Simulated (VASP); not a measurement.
Data:

```
CELL_PARAMETERS angstrom
      3.63632     0.00000     0.00000
      0.00000     3.63632     0.00000
      0.00000     0.00000    25.29243
ATOMIC_POSITIONS crystal
  Li 0.00000 0.50000 0.34751
  Li 0.50000 0.00000 0.44917
  Li 0.00000 0.50000 0.55083
  Li 0.50000 0.00000 0.65249
  Cl 0.00000 0.50000 0.44917
  Cl 0.50000 0.00000 0.34751
  Cl 0.00000 0.50000 0.65249
  Cl 0.50000 0.00000 0.55083
```

These are PBE GGA, VASP's PBE PAW potentials (set 64) (plane waves; VASP 6.6.1) values and carry that method's errors. Run with PREC = Normal, EDIFF = 1E-5, 450 eV cut-off, 6×6×1 Γ-centred mesh, Gaussian smearing of 0.050 eV, potentials Li_sv Cl.

At this cut-off the stress carries a Pulay error, which pulls relaxed volumes low.

Question: The ions are relaxed. Which structure does the run end with?

Answer: 
```
CELL_PARAMETERS angstrom
      3.63632     0.00000     0.00000
      0.00000     3.63632     0.00000
      0.00000     0.00000    25.29243
ATOMIC_POSITIONS crystal
  Li 0.00000 0.50000 0.35277
  Li 0.50000 0.00000 0.44544
  Li 0.00000 0.50000 0.55456
  Li 0.50000 0.00000 0.64723
  Cl 0.00000 0.50000 0.44935
  Cl 0.50000 0.00000 0.34481
  Cl 0.00000 0.50000 0.65519
  Cl 0.50000 0.00000 0.55065
```

Question: How much energy does the relaxation gain?

Answer: The energy (σ→0) changes by -8.1 meV/atom, in 10 ionic steps.

```tsv
step	E(σ→0) (eV)	max force (eV/Å)	pressure (GPa)	volume (Å³)
1	-29.3139	0.317	-0.54	334.44
2	-29.3304	0.271	-0.55	334.44
3	-29.3610	0.123	-0.61	334.44
4	-29.3368	0.265	-0.64	334.44
5	-29.3666	0.121	-0.60	334.44
6	-29.3699	0.101	-0.60	334.44
7	-29.3753	0.053	-0.59	334.44
8	-29.3757	0.083	-0.59	334.44
9	-29.3782	0.038	-0.56	334.44
10	-29.3789	0.003	-0.53	334.44
```

The cell is a thin slab with vacuum, built from LiCl (rock salt): (100) face.
